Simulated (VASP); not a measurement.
Computed with PBEsol GGA, VASP's PBE PAW potentials (set 64) (plane waves; VASP 6.6.1). For the alloy's cell: Numerical set-up: 400 eV cut-off, 5×5×9 Γ-centred mesh, tetrahedra with Blöchl corrections, potentials In_d Sb As.

```json
[
 {"end member": "InAs (zinc blende)", "E (eV/atom)": "-4.2451", "V (Å³/atom)": "28.24", "gap (eV)": "0.00"},
 {"end member": "InSb (zinc blende)", "E (eV/atom)": "-3.8500", "V (Å³/atom)": "34.62", "gap (eV)": "0.00"}
]
```

An ordered cell with a fraction 0.50 of the second end member relaxes to

```
In2AsSb
1.0
   -0.00953     6.31381     6.31381
    6.30427     0.00001     6.30427
    3.15214     3.15214     0.00000
In Sb As
4 2 2
Direct
  0.98515   0.00495   0.00990
  0.98515   0.50495   0.00990
  0.51392   0.99536   0.99072
  0.51392   0.49536   0.99072
  0.12722   0.12426   0.24852
  0.12722   0.62426   0.24852
  0.62370   0.12543   0.25087
  0.62370   0.62543   0.25087
```

Unless said otherwise, spin-orbit coupling is left out, though it shifts the bands of the heavy elements here.

**Question.** Estimate the mixing energy, the deviation from a linear volume and the gap.

**Answer.** Its energy is -4.0220 eV/atom, so the mixing energy is 26 meV/atom. The volume of 31.39 Å³/atom lies -0.1 % from the linear mean. The cell is without a gap at this level.
